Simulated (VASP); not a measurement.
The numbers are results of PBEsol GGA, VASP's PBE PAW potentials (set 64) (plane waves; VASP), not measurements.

VASP ran on this input.

### POSCAR
```
CsCdF3
1
    4.4748396762     0.0000000000     0.0000000000
    0.0000000000     4.4748396762     0.0000000000
    0.0000000000     0.0000000000     4.4748396762
Cs Cd F
1 1 3
Direct
  0.0000000000   0.0000000000   0.0000000000
  0.5000000000   0.5000000000   0.5000000000
  0.0000000000   0.5000000000   0.5000000000
  0.5000000000   0.0000000000   0.5000000000
  0.5000000000   0.5000000000   0.0000000000
```

### INCAR
```
ALGO=Normal
EDIFF=1E-8
ENCUT=520
GGA=PS
IBRION=8
ISMEAR=0
LASPH=.True.
LCHARG=.False.
LEPSILON=.True.
LMAXMIX=4
LREAL=.False.
LWAVE=.False.
NELM=100
NSW=1
PREC=Accurate
SIGMA=0.01
SYSTEM=CsCdF3
```

**KPOINTS**
```
Automatic mesh
0
Gamma
5 5 5
0 0 0
```

POTCAR, in this order: Cs_sv Cd F (PBE.64 set). Program: vasp_std.

The run wrote:

File OUTCAR:
```


 HEAD OF MICROSCOPIC STATIC DIELECTRIC TENSOR (INDEPENDENT PARTICLE, excluding Hartree and local field effects)
 ------------------------------------------------------
           2.824672    -0.000000     0.000000
          -0.000000     2.824672    -0.000000
          -0.000000    -0.000000     2.824672
 ------------------------------------------------------

 MACROSCOPIC STATIC DIELECTRIC TENSOR (including local field effects in DFT)
 ------------------------------------------------------
           2.682214     0.000000    -0.000000
           0.000000     2.682214     0.000000
           0.000000     0.000000     2.682214
 ------------------------------------------------------

 PIEZOELECTRIC TENSOR (including local field effects)  for field in x, y, z        (e  Angst)
          XX          YY          ZZ          XY          YZ          ZX
  --------------------------------------------------------------------------------
  x     0.00000     0.00000     0.00000     0.00000     0.00000     0.00000
  y     0.00000     0.00000     0.00000     0.00000     0.00000     0.00000
  z     0.00000     0.00000     0.00000     0.00000     0.00000     0.00000

 PIEZOELECTRIC TENSOR (including local field effects)  for field in x, y, z        (C/m^2)
          XX          YY          ZZ          XY          YZ          ZX
  --------------------------------------------------------------------------------
  x     0.00000     0.00000     0.00000     0.00000     0.00000     0.00000
  y     0.00000     0.00000     0.00000     0.00000     0.00000     0.00000
  z     0.00000     0.00000     0.00000     0.00000     0.00000     0.00000

 BORN EFFECTIVE CHARGES (including local field effects) (in |e|, cummulative output)
 ---------------------------------------------------------------------------------
 ion    1
    1     1.34993     0.00000    -0.00000
    2     0.00000     1.34993     0.00000
    3     0.00000    -0.00000     1.34993
 ion    2
    1     2.43720    -0.00000    -0.00000
    2     0.00000     2.43720     0.00000
    3     0.00000    -0.00000     2.43720
 ion    3
    1    -1.72274     0.00000     0.00000
    2     0.00000    -1.03219     0.00000
    3     0.00000    -0.00000    -1.03219
 ion    4
    1    -1.03219     0.00000     0.00000
    2    -0.00000    -1.72274     0.00000
    3    -0.00000     0.00000    -1.03219
 ion    5
    1    -1.03219     0.00000    -0.00000
    2    -0.00000    -1.03219    -0.00000
    3     0.00000     0.00000    -1.72274
```
(Selected blocks of OUTCAR.)

The structure comes from a computed database's CsCdF3 entry (Pm-3m); how it stands against other phases isn't given here. It was relaxed first.
